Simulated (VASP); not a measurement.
```xyz
4
Lattice="1.9650 -3.4035 0.0000 1.9650 3.4035 0.0000 0.0000 0.0000 5.1300" Properties=species:S:1:pos:R:3 pbc="T T T"
Ni     0.0000     0.0000     2.5650
Ni     0.0000     0.0000     0.0000
Sb     1.9650     1.1345     1.2825
Sb     1.9650    -1.1345     3.8475
```

The base run (VASP): PBE GGA, plane waves, VASP's PBE PAW potentials (set 64). Numerical set-up: 400 eV cut-off, 8×8×6 Γ-centred mesh, first-order Methfessel-Paxton smearing of 0.10 eV, potentials Ni Sb.

One setting is varied; ΔE counts from the most expensive setting. The base run took about 50 core-seconds. Costs are core time on shared hosts, one run each; read them as rough ratios.

The pressure holds a Pulay error that does not fall evenly with the cut-off: it is furthest off at 400 eV, and the near agreement at 300 and 325 eV is chance, not convergence.

```json
[
 {"setting": "ENCUT = 300", "cost over the base run": "within a factor of 2", "electronic steps": "14", "ΔE (meV/atom)": "-3.9", "pressure (GPa)": "3.50"},
 {"setting": "ENCUT = 325", "cost over the base run": "within a factor of 2", "electronic steps": "14", "ΔE (meV/atom)": "-3.6", "pressure (GPa)": "3.48"},
 {"setting": "base run", "cost over the base run": "reference", "electronic steps": "14", "ΔE (meV/atom)": "-0.5", "pressure (GPa)": "3.31"},
 {"setting": "ENCUT = 525", "cost over the base run": "within a factor of 2", "electronic steps": "14", "ΔE (meV/atom)": "-0.1", "pressure (GPa)": "3.52"},
 {"setting": "ENCUT = 600", "cost over the base run": "within a factor of 2", "electronic steps": "14", "ΔE (meV/atom)": "0.0", "pressure (GPa)": "3.49"},
 {"setting": "ENCUT = 725", "cost over the base run": "about 2 times", "electronic steps": "14", "ΔE (meV/atom)": "0.0", "pressure (GPa)": "3.52"},
 {"setting": "ENCUT = 700", "cost over the base run": "about 2 times", "electronic steps": "14", "ΔE (meV/atom)": "0.0", "pressure (GPa)": "3.51"},
 {"setting": "ENCUT = 775", "cost over the base run": "about 2 times", "electronic steps": "14", "ΔE (meV/atom)": "0.0", "pressure (GPa)": "3.52"}
]
```

Left out are runs that failed, have no time on record or changed the cell.

The compound is NiSb in the NiAs type structure. The cell was not relaxed at this level.
